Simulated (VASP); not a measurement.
OSZICAR of a VASP run on CsPbI3 (cubic perovskite):

File OSZICAR:
```
       N       E                     dE             d eps       ncg     rms          rms(c)
DAV:   1     0.340876459570E+03    0.34088E+03   -0.15729E+04   520   0.119E+03
DAV:   2     0.205695527129E+02   -0.32031E+03   -0.31427E+03   662   0.289E+02
DAV:   3    -0.138654680317E+02   -0.34435E+02   -0.34082E+02   606   0.106E+02
DAV:   4    -0.152468798226E+02   -0.13814E+01   -0.13796E+01   784   0.290E+01
DAV:   5    -0.152778251588E+02   -0.30945E-01   -0.30937E-01   654   0.280E+00    0.382E+00
DAV:   6    -0.150160447233E+02    0.26178E+00   -0.46800E-01   738   0.486E+00    0.253E+00
DAV:   7    -0.149850332281E+02    0.31011E-01   -0.31584E-01   724   0.291E+00    0.950E-01
DAV:   8    -0.149881946489E+02   -0.31614E-02   -0.42121E-02   608   0.177E+00    0.228E-01
DAV:   9    -0.149883039955E+02   -0.10935E-03   -0.63258E-03   680   0.731E-01    0.797E-02
DAV:  10    -0.149882223902E+02    0.81605E-04   -0.75935E-04   654   0.229E-01    0.385E-02
DAV:  11    -0.149882705016E+02   -0.48111E-04   -0.30965E-04   698   0.124E-01    0.392E-02
DAV:  12    -0.149882713137E+02   -0.81208E-06   -0.21389E-05   676   0.287E-02    0.275E-02
DAV:  13    -0.149882697718E+02    0.15418E-05   -0.29932E-06   520   0.145E-02    0.125E-02
DAV:  14    -0.149882691750E+02    0.59688E-06   -0.30884E-06   474   0.128E-02
   1 F= -.14988269E+02 E0= -.14988269E+02  d E =-.149883E+02
       N       E                     dE             d eps       ncg     rms          rms(c)
DAV:   1    -0.152160952002E+02   -0.22783E+00   -0.59118E+00   660   0.253E+01    0.234E+00
DAV:   2    -0.150416656129E+02    0.17443E+00   -0.33708E-01   612   0.596E+00    0.938E-01
DAV:   3    -0.150027293393E+02    0.38936E-01   -0.14834E-01   652   0.348E+00    0.375E-01
DAV:   4    -0.150024913908E+02    0.23795E-03   -0.24336E-03   538   0.326E-01    0.317E-01
DAV:   5    -0.150022266903E+02    0.26470E-03   -0.14434E-03   698   0.270E-01    0.677E-02
DAV:   6    -0.150022115556E+02    0.15135E-04   -0.20875E-04   652   0.145E-01    0.137E-02
DAV:   7    -0.150022136211E+02   -0.20655E-05   -0.16678E-05   612   0.301E-02    0.421E-03
DAV:   8    -0.150022146387E+02   -0.10176E-05   -0.11023E-06   392   0.594E-03    0.192E-03
DAV:   9    -0.150022149051E+02   -0.26638E-06   -0.48692E-07   314   0.572E-03
   2 F= -.15002215E+02 E0= -.15002215E+02  d E =-.139457E-01
       N       E                     dE             d eps       ncg     rms          rms(c)
DAV:   1    -0.150146548011E+02   -0.12440E-01   -0.32537E-01   650   0.578E+00    0.557E-01
DAV:   2    -0.150048970954E+02    0.97577E-02   -0.18992E-02   620   0.142E+00    0.220E-01
DAV:   3    -0.150027476822E+02    0.21494E-02   -0.81377E-03   664   0.809E-01    0.873E-02
DAV:   4    -0.150027291245E+02    0.18558E-04   -0.13798E-04   540   0.770E-02    0.711E-02
DAV:   5    -0.150027095632E+02    0.19561E-04   -0.79868E-05   680   0.641E-02    0.162E-02
DAV:   6    -0.150027081238E+02    0.14394E-05   -0.10069E-05   566   0.318E-02    0.224E-03
DAV:   7    -0.150027082704E+02   -0.14662E-06   -0.75036E-07   320   0.659E-03
   3 F= -.15002708E+02 E0= -.15002708E+02  d E =-.144391E-01
```

Task: Which electronic solver shows in the log?

Result: It is blocked Davidson (ALGO = Normal, or the opening steps of other solvers). The INCAR had ALGO = Normal.

Task: Can the final energy be trusted as converged?

Result: The calculation finished and met its thresholds. It stopped with EDIFF = 1E-6, NELM = 100, NSW = 60 and EDIFFG = -0.02 after 3 ionic steps (PBEsol GGA, plane waves, VASP's PBE PAW potentials (set 64)). Energy and stress use the plane-wave basis of the starting cell.

The compound is CsPbI3 in the cubic perovskite structure, the ideal cubic form; the compound distorts at low or room temperature. This run relaxes it. Symmetry was kept, so distortions that lower it aren't found.
